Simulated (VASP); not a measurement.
All values below come from PBE GGA, VASP's PBE PAW potentials (set 64) (plane waves; VASP).

Input for VASP

POSCAR:
```
InN
1
    1.7930213370    -3.1056041281     0.0000000000
    1.7930213370     3.1056041281     0.0000000000
    0.0000000000     0.0000000000     5.7833968599
In N
2 2
Direct
  0.6666670000   0.3333330000   0.4998532939
  0.3333330000   0.6666670000   0.9998532939
  0.6666670000   0.3333330000   0.8791467061
  0.3333330000   0.6666670000   0.3791467061
```

File KPOINTS:
```
Automatic mesh
0
Gamma
9 9 5
0 0 0
```

**INCAR**
```
# general
SYSTEM  = InN
PREC    = Accurate
ENCUT   = 520
LREAL   = .FALSE.   # projection in real space or not
LASPH   = .TRUE.

# electronic loop
EDIFF   = 1E-6   # SCF stop (eV)
NELM    = 100
ALGO    = Normal   # blocked Davidson
LMAXMIX = 4   # l cut-off of mixed one-centre charges

# smearing
ISMEAR  = 1   # Methfessel-Paxton
SIGMA   = 0.1   # width (eV)

# functional
GGA     = PE   # PBE

# ions
IBRION  = 2   # conjugate gradients
NSW     = 60   # most ionic steps
ISIF    = 3
EDIFFG  = -0.02

# output
LWAVE   = .FALSE.
LCHARG  = .FALSE.
```

POTCAR, in this order: In_d N (PBE.64 set). Program: vasp_std.

Task: What will the output report for the number of irreducible k-points (NKPTS), number of bands (NBANDS), largest plane-wave count, number of space-group operations, FFT grid (NGX, NGY, NGZ)?

Result: 
number of irreducible k-points (NKPTS): 36
number of bands (NBANDS): 22
largest plane-wave count: 1761
number of space-group operations: 12
FFT grid (NGX, NGY, NGZ): 28 × 28 × 48

The compound is InN in the wurtzite structure. It was relaxed first. The start is the result of an earlier pass.
